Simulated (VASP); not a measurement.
# RhSe (F-43m) in VASP: single point with PBE

Aim: the single point of RhSe with PBE.

Everything below comes from runs of VASP 6.6.1. Logs are shortened: lines on timing, memory, paths and dates and some standing lists are left out, and cuts for length are marked.

### Step 1. The cell of the first run

Symmetry: F-43m, No. 216, cubic system. The conventional cell has a = 5.677 Å, b = 5.677 Å, c = 5.677 Å, α = 90.00°, β = 90.00°, γ = 90.00°. Se (site symmetry -43m) has 4 Rh at 2.46 Å within 3.2 Å. Rh (site symmetry -43m) has 4 Se at 2.46 Å within 3.2 Å.

### Step 2. Single point, PBE

Input file INCAR:

```
SYSTEM = RhSe
ALGO = Normal
EDIFF = 1E-6
ENCUT = 500
GGA = PE
GGA_COMPAT = .FALSE.
ISIF = 2
ISMEAR = -1
LASPH = .TRUE.
LCHARG = .FALSE.
LREAL = .FALSE.
LWAVE = .FALSE.
NBANDS = 18
NELM = 120
PREC = Accurate
SIGMA = 0.1
```

Input file KPOINTS:

```
k-points
0
G
  10 10 10
  0 0 0
```

Input file POSCAR:

```
RhSe
1.0
    0.0000000000      2.8383550000      2.8383550000
    2.8383550000      0.0000000000      2.8383550000
    2.8383550000      2.8383550000      0.0000000000
Se Rh
1 1
Direct
    0.0000000000      0.0000000000      0.0000000000
    0.2500000000      0.2500000000      0.2500000000
```

Potentials or basis: VASP PAW PBE potentials, release 64 (Se, Rh_pv).

Launch:

```bash
cat potpaw_PBE.64/Se/POTCAR potpaw_PBE.64/Rh_pv/POTCAR > POTCAR
mpirun -np 1 vasp_std > vasp.out
```

OUTCAR:

```text
SYSTEM = RhSe
   EDIFF = 1E-6
   ENCUT = 500
   GGA = PE
   ISIF = 2
   ISMEAR = -1
   LASPH = .TRUE.
   LREAL = .FALSE.
   NELM = 120
   PREC = Accurate

 ion  position               nearest neighbor table
   1  0.000  0.000  0.000-   2 2.46   2 2.46   2 2.46   2 2.46
   2  0.250  0.250  0.250-   1 2.46   1 2.46   1 2.46   1 2.46

  LATTYP: Found a face centered cubic cell.
 ALAT       =     5.6767100000

  Lattice vectors:

 A1 = (   0.0000000000,   2.8383550000,   2.8383550000)
 A2 = (   2.8383550000,   0.0000000000,   2.8383550000)
 A3 = (   2.8383550000,   2.8383550000,   0.0000000000)

Analysis of symmetry for initial positions (statically):
=====================================================================
 Subroutine PRICEL returns:
 Original cell was already a primitive cell.

 Routine SETGRP: Setting up the symmetry group for a
 face centered cubic supercell.

 Subroutine GETGRP returns: Found 24 space group operations
 (whereof 24 operations were pure point group operations)
 out of a pool of 48 trial point group operations.

The static configuration has the point symmetry T_d .

Analysis of symmetry for dynamics (positions and initial velocities):
=====================================================================
 Subroutine PRICEL returns:
 Original cell was already a primitive cell.

 Routine SETGRP: Setting up the symmetry group for a
 face centered cubic supercell.

 Subroutine GETGRP returns: Found 24 space group operations
 (whereof 24 operations were pure point group operations)
 out of a pool of 48 trial point group operations.

The dynamic configuration has the point symmetry T_d .

 Subroutine INISYM returns: Found 24 space group operations
 (whereof 24 operations are pure point group operations),
 and found     1 'primitive' translations

----------------------------------------------------------------------------------------

                                     Primitive cell

  volume of cell :      45.7330

  direct lattice vectors                    reciprocal lattice vectors
     0.000000000  2.838355000  2.838355000    -0.176158373  0.176158373  0.176158373
     2.838355000  0.000000000  2.838355000     0.176158373 -0.176158373  0.176158373
     2.838355000  2.838355000  0.000000000     0.176158373  0.176158373 -0.176158373

  length of vectors
     4.014040136  4.014040136  4.014040136     0.305115253  0.305115253  0.305115253

  position of ions in fractional coordinates (direct lattice)
     0.000000000  0.000000000  0.000000000
     0.250000000  0.250000000  0.250000000

  ion indices of the primitive-cell ions
   primitive index   ion index
                 1           1
                 2           2

----------------------------------------------------------------------------------------

 KPOINTS: k-points

Automatic generation of k-mesh.
 Grid dimensions read from file:
 generate k-points for:   10   10   10

 Generating k-lattice:

  Cartesian coordinates                     Fractional coordinates (reciprocal lattice)
    -0.017615837  0.017615837  0.017615837     0.100000000  0.000000000  0.000000000
     0.017615837 -0.017615837  0.017615837     0.000000000  0.100000000  0.000000000
     0.017615837  0.017615837 -0.017615837     0.000000000  0.000000000  0.100000000

  Length of vectors
     0.030511525  0.030511525  0.030511525

  Shift w.r.t. Gamma in fractional coordinates (k-lattice)
     0.000000000  0.000000000  0.000000000

 Subroutine IBZKPT returns following result:
 ===========================================

 Found     47 irreducible k-points:

 Following reciprocal coordinates:
            Coordinates               Weight
  0.000000  0.000000  0.000000      1.000000
  0.100000  0.000000  0.000000      8.000000
  0.200000  0.000000  0.000000      8.000000
  0.300000  0.000000  0.000000      8.000000
  0.400000  0.000000  0.000000      8.000000
  0.500000  0.000000  0.000000      4.000000
[... 16 lines left out ...]
  0.300000  0.300000  0.000000      6.000000
  0.400000  0.300000  0.000000     24.000000
 [... further k-points ...]
   k-points           NKPTS =     47   k-points in BZ     NKDIM =     47   number of bands    NBANDS=     18
   number of dos      NEDOS =    301   number of ions     NIONS =      2
   total plane-waves  NPLWV =  27000
   dimension x,y,z NGX =    30 NGY =   30 NGZ =   30
   dimension x,y,z NGXF=    60 NGYF=   60 NGZF=   60
   ions per type =               1   1
   NGX,Y,Z   is equivalent  to a cutoff of  12.42, 12.42, 12.42 a.u.
   NGXF,Y,Z  is equivalent  to a cutoff of  24.85, 24.85, 24.85 a.u.
 SYSTEM =  RhSe
   PREC   = accura    normal or accurate (medium, high low for compatibility)
   ISTART =      0    job   : 0-new  1-cont  2-samecut
   ICHARG =      2    charge: 1-file 2-atom 10-const
   ISPIN  =      1    spin polarized calculation?
   LNONCOLLINEAR =      F non collinear calculations
   LSORBIT =      F    spin-orbit coupling
   LASPH  =      T    aspherical Exc in radial PAW
   ENCUT  =  500.0 eV  36.75 Ry    6.06 a.u.   7.32  7.32  7.32*2*pi/ulx,y,z
   NELM   =    120;   NELMIN=  2; NELMDL= -5     # of ELM steps
   EDIFF  = 0.1E-05   stopping-criterion for ELM
   LREAL  =      F    real-space projection
   EDIFFG = 0.1E-04   stopping-criterion for IOM
   NSW    =      0    number of steps for IOM
   IBRION =     -1    ionic relax: 0-MD 1-quasi-New 2-CG
   NFREE  =      0    steps in history (QN), initial steepest desc. (CG)
   ISIF   =      2    stress and relaxation
   ISYM   =      2    0-nonsym 1-usesym 2-fastsym
   POTIM  = 0.5000    time-step for ionic-motion
   TEBEG  =    0.0;   TEEND  =   0.0 temperature during run
   PSTRESS=    0.0 pullay stress
   NELECT =      21.0000    total number of electrons
   NUPDOWN=      -1.0000    fix difference up-down
   EMIN   =  10.00;   EMAX   =-10.00  energy-range for DOS
   EFERMI =   0.00;   METHOD = LEGACY
   ISMEAR =    -1;   SIGMA  =   0.10  broadening in eV -4-tet -1-fermi 0-gaus
   EFERMI_NEDOS =   21; number of points for ismear=-14 and -15
   IALGO  =     38    algorithm
   IMIX   =      4    mixing-type and parameters
     AMIX     =   0.40;   BMIX     =  1.00
     AMIX_MAG =   1.60;   BMIX_MAG =  1.00
  volume/ion in A,a.u.               =      22.87       154.31
  Fermi-wavevector in a.u.,A,eV,Ry     =   1.263003  2.386731 21.703712  1.595178
  Thomas-Fermi vector in A             =   2.396383
   LORBIT       =      0    0 simple, 1 ext, 2 COOP (PROOUT), +10 PAW based schemes
   GGA     = PE    functional components
   LHFCALC =     F    Hartree Fock is set to
   AEXX    =    0.0000 exact exchange contribution
   IVDW    =     0    specifies the selected vdW correction
   LEPSILON=     F    determine dielectric tensor
   LRPA    =     F    only Hartree local field effects (RPA)
 non-spin polarized calculation
  energy-cutoff  :      500.00
  volume of cell :       45.73
 maximum number of plane-waves:      1211
 NGX is ok and might be reduce to    30
   NGX = 15   NGY = 15   NGZ = 15

 number of electron      21.0000008 magnetization

 Free energy of the ion-electron system (eV)
  ---------------------------------------------------
  ext. energy  EPLUGINS =         0.00000000
  ---------------------------------------------------
  free energy    TOTEN  =       -10.94577303 eV

  energy without entropy =      -10.88194461  energy(sigma->0) =      -10.91385882

 E-fermi :   4.9474     XC(G=0): -10.0616

 val. band max:        4.9427614928   @ k =   0.5000   0.4000   0.1000
 cond. band min:       4.9825244832   @ k =  -0.3000   0.5000   0.2000
 fundamental gap:      0.0397629904
 Fermi energy:         4.9473833581

 k-point     1 :       0.0000    0.0000    0.0000
  band No.  band energies     occupation
      1     -41.2639      2.00000
      2     -41.2639      2.00000
      3     -41.2639      2.00000
      4      -9.3636      2.00000
      5       0.1621      2.00000
      6       0.1621      2.00000
[... 10 lines left out ...]
     17      17.3424      0.00000
     18      17.9926      0.00000

 k-point     2 :       0.1000    0.0000    0.0000
  band No.  band energies     occupation
      1     -41.2648      2.00000
      2     -41.2641      2.00000
      3     -41.2641      2.00000
      4      -9.3108      2.00000
      5       0.0802      2.00000
      6       0.1975      2.00000
[... 10 lines left out ...]
     17      17.0926      0.00000
     18      17.0928      0.00000

 k-point     3 :       0.2000    0.0000    0.0000
  band No.  band energies     occupation
      1     -41.2672      2.00000
      2     -41.2644      2.00000
      3     -41.2644      2.00000
      4      -9.1695      2.00000
      5      -0.0968      2.00000
      6       0.2869      2.00000
[... 10 lines left out ...]
     17      16.5795      0.00000
     18      16.5795      0.00000

 k-point     4 :       0.3000    0.0000    0.0000
  band No.  band energies     occupation
      1     -41.2701      2.00000
      2     -41.2649      2.00000
      3     -41.2649      2.00000
      4      -8.9880      2.00000
      5      -0.2435      2.00000
      6       0.3875      2.00000
[... 10 lines left out ...]
     17      16.6620      0.00000
     18      16.8227      0.00000

 k-point     5 :       0.4000    0.0000    0.0000
  band No.  band energies     occupation
      1     -41.2725      2.00000
      2     -41.2653      2.00000
      3     -41.2653      2.00000
      4      -8.8352      2.00000
      5      -0.2975      2.00000
      6       0.4578      2.00000
[... 10 lines left out ...]
     17      16.6634      0.00000
     18      17.7327      0.00000

 k-point     6 :       0.5000    0.0000    0.0000
  band No.  band energies     occupation
      1     -41.2734      2.00000
      2     -41.2655      2.00000
      3     -41.2655      2.00000
      4      -8.7753      2.00000
      5      -0.2988      2.00000
      6       0.4813      2.00000
[... 307 lines left out ...]
 k-point    21 :      -0.3000    0.2000    0.0000
  band No.  band energies     occupation
      1     -41.2714      2.00000
      2     -41.2674      2.00000
      3     -41.2655      2.00000
      4      -8.7827      2.00000
      5      -0.1041      2.00000
      6       0.2982      2.00000
[... 10 lines left out ...]
     17      16.5067      0.00000
     18      17.9929      0.00000

 k-point    22 :      -0.2000    0.2000    0.0000
  band No.  band energies     occupation
      1     -41.2698      2.00000
      2     -41.2665      2.00000
      3     -41.2649      2.00000
      4      -8.9264      2.00000
      5      -0.1901      2.00000
      6       0.3450      2.00000
[... 10 lines left out ...]
     17      15.8406      0.00000
     18      18.3470      0.00000

 k-point    23 :       0.3000    0.3000    0.0000
  band No.  band energies     occupation
      1     -41.2702      2.00000
      2     -41.2663      2.00000
      3     -41.2663      2.00000
      4      -8.8638      2.00000
      5      -0.5124      2.00000
      6       0.6680      2.00000
[... 10 lines left out ...]
     17      14.7556      0.00000
     18      17.4542      0.00000

 k-point    24 :       0.4000    0.3000    0.0000
  band No.  band energies     occupation
      1     -41.2716      2.00000
      2     -41.2669      2.00000
      3     -41.2667      2.00000
      4      -8.7436      2.00000
      5      -0.5488      2.00000
      6       0.7696      2.00000
[... 10 lines left out ...]
     17      16.0026      0.00000
     18      17.7441      0.00000

 [... further k-points ...]
[... 5 lines left out ...]
  --------------------------------------------------------------------------------------
  -------------------------------------------------------------------------------------
  Total       -1.5110927     -1.5110927     -1.5110927      0.0000000      0.0000000      0.0000000
  in kB      -52.9384918    -52.9384918    -52.9384918      0.0000000      0.0000000      0.0000000
  external PRESSURE =     -52.9384918 kB  Pullay stress =       0.0000000 kB

 VOLUME and BASIS-vectors are now :
 -----------------------------------------------------------------------------
  energy-cutoff  :      500.00
  volume of cell :       45.73
      direct lattice vectors                 reciprocal lattice vectors
     0.000000000  2.838355000  2.838355000    -0.176158373  0.176158373  0.176158373
     2.838355000  0.000000000  2.838355000     0.176158373 -0.176158373  0.176158373
     2.838355000  2.838355000  0.000000000     0.176158373  0.176158373 -0.176158373

 POSITION                                       TOTAL-FORCE (eV/Angst)
 -----------------------------------------------------------------------------------
      0.00000      0.00000      0.00000         0.000000      0.000000      0.000000
      1.41918      1.41918      1.41918        -0.000000     -0.000000     -0.000000
 -----------------------------------------------------------------------------------
    total drift:                               -0.000000     -0.000000     -0.000000

  FREE ENERGIE OF THE ION-ELECTRON SYSTEM (eV)
  ---------------------------------------------------
  free  energy   TOTEN  =       -10.9457730344 eV

  energy  without entropy=      -10.8819446136  energy(sigma->0) =      -10.91385882
```

Run time: 25 s. Hardware: 1 thread of AMD EPYC 7R13 (Zen 3), shared host; peak memory 0.15 GiB.

Results:

```
Free energy            : -10.9458 eV
Pressure               : -5.3 GPa
Band gap on the k mesh : zero (an odd number of electrons rules out a gap without spin polarisation)
```

Caveat: the cell stands under tension; an odd number of electrons without spin polarisation forces a metal; a magnetic or distorted state may lie lower.

The gap in the log of VASP goes by the Fermi energy; the results here count the filled bands.